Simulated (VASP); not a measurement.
Given:

```xyz
5
Lattice="3.4348 -4.3598 0.0000 3.4348 4.3598 0.0000 0.0000 0.0000 3.2891" Properties=species:S:1:pos:R:3 pbc="T T T"
Fe     3.4348     0.0000     1.6445
Cl     3.4348    -2.1372     1.6445
Cl     3.4348     2.1372     1.6445
Cl     1.9323     0.0000     0.0000
Cl     4.9372     0.0000     0.0000
```

Level of theory: LDA (Ceperley-Alder, Perdew-Zunger), VASP's LDA PAW potentials (set 64) (plane waves; VASP 6.6.1). Numerical set-up: 400 eV cut-off, 7×7×10 Γ-centred mesh, tetrahedra with Blöchl corrections, potentials Fe Cl.

The run has a spin-polarised start.

Task: The job: FeCl₄ (space group Cmmm), 5 atoms, LDA, static run, 400 eV, 7×7×10 Γ-centred mesh. Roughly how much core time does it take on a busy server core?

Result: About 10 core-minutes (one run on a shared machine, a rough figure). It had 96 irreducible k-points, 23 bands, up to 1812 plane waves and 23 electronic steps.

The structure comes from a computed database's FeCl4 entry (Cmmm); how it stands against other phases isn't given here. It was relaxed first, which changed the volume by -20 %.
